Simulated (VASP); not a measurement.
Consider the following.

```xyz
17
Lattice="5.4756 0.0000 0.0000 0.0000 5.4756 0.0000 0.0000 0.0000 19.9238" Properties=species:S:1:pos:R:3 pbc="T T T"
Ir     1.3689     1.3689     7.0580
Ir     4.1067     1.3689     7.0580
Ir     1.3689     4.1067     7.0580
Ir     4.1067     4.1067     7.0580
Ir     0.0000     0.0000     8.9939
Ir     2.7378     0.0000     8.9939
Ir     0.0000     2.7378     8.9939
Ir     2.7378     2.7378     8.9939
Ir     1.3689     1.3689    10.9299
Ir     4.1067     1.3689    10.9299
Ir     1.3689     4.1067    10.9299
Ir     4.1067     4.1067    10.9299
Ir     0.0000     0.0000    12.8658
Ir     2.7378     0.0000    12.8658
Ir     0.0000     2.7378    12.8658
Ir     2.7378     2.7378    12.8658
O      0.0000     0.0000    14.9529
```

These are PBE GGA, VASP's PBE PAW potentials (set 64) (plane waves; VASP) values and carry that method's errors. Run with PREC = Normal, EDIFF = 1E-5, 400 eV cut-off, 5×5×1 Γ-centred mesh, first-order Methfessel-Paxton smearing of 0.10 eV, potentials Ir O.

The lattice is held fixed, and only the ions move.

Q: The ions are relaxed. Give the cell that the relaxation ends in.

A: 
```xyz
17
Lattice="5.4756 0.0000 0.0000 0.0000 5.4756 0.0000 0.0000 0.0000 19.9238" Properties=species:S:1:pos:R:3 pbc="T T T"
Ir     1.3702     1.3702     7.1513
Ir     4.1054     1.3702     7.1513
Ir     1.3702     4.1054     7.1513
Ir     4.1054     4.1054     7.1513
Ir     0.0000     0.0000     8.9756
Ir     2.7378     0.0000     8.9879
Ir     0.0000     2.7378     8.9879
Ir     2.7378     2.7378     8.9719
Ir     1.3500     1.3500    10.9627
Ir     4.1256     1.3500    10.9627
Ir     1.3500     4.1256    10.9627
Ir     4.1256     4.1256    10.9627
Ir     0.0000     0.0000    12.9229
Ir     2.7378     0.0000    12.7860
Ir     0.0000     2.7378    12.7860
Ir     2.7378     2.7378    12.7760
O      0.0000     0.0000    14.6931
```

Q: How much energy does the relaxation gain?

A: The energy (σ→0) changes by -78.2 meV/atom, in 19 ionic steps.

```
step  E(σ→0) (eV)  max force (eV/Å)  pressure (GPa)  volume (Å³)
----  -----------  ----------------  --------------  -----------
1       -135.4882             4.710           -5.75       597.36
2       -136.4827             4.904           -3.31       597.36
3       -136.6598             0.630           -4.28       597.36
4       -136.6619             0.772           -4.22       597.36
5       -136.7583             0.537           -3.39       597.36
6       -136.7658             0.740           -3.07       597.36
7       -136.7843             1.035           -2.24       597.36
8       -136.7869             0.678           -2.46       597.36
9       -136.8092             0.173           -2.14       597.36
10      -136.8103             0.179           -2.06       597.36
11      -136.8129             0.178           -2.04       597.36
12      -136.8133             0.272           -2.02       597.36
13      -136.8149             0.076           -2.04       597.36
14      -136.8152             0.141           -2.05       597.36
15      -136.8161             0.074           -2.04       597.36
16      -136.8168             0.057           -2.03       597.36
17      -136.8168             0.043           -2.03       597.36
18      -136.8168             0.040           -2.03       597.36
19      -136.8170             0.029           -2.05       597.36
```

The cell is a thin slab with vacuum, built from Ir (fcc): (100) face, O adsorbed on top of an Ir atom. Symmetry keeps the O above that atom, so the relaxation can't show whether another site is lower in energy.
